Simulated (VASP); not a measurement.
A 62-atom supercell of BN (zinc blende) holds B vacancy with a neighbouring N vacancy in charge state -2. It is relaxed twice with PBE, with the total moment held at 0 and at 2 μB. The energies compared are single points at these PBE geometries, from HSE06 screened hybrid, VASP's PBE PAW potentials (set 64) (plane waves; VASP 6.6.1). Settings: PREC = Normal, LREAL = Auto, ISYM = 0, NELECT = 250.0, EDIFF = 1E-5, 400 eV cut-off, 1×1×1 Γ-centred mesh, Gaussian smearing of 0.050 eV, potentials B N.

The cell is charged, with a uniform compensating background. The supercell is sampled at Γ alone, which is coarse: total energies, pressure and levels can be off, energies of defects by several tenths of an eV.

Which spin state lies lower, and by how much?

The state with 0 μB lies lower, by 3.48 eV.

The cell is a supercell with a defect, built from BN (zinc blende). The cell's shape and the atoms' positions come from PBE relaxations and weren't relaxed further with HSE06, which leaves forces of up to 0.88 eV/Å in the state with 2 μB.
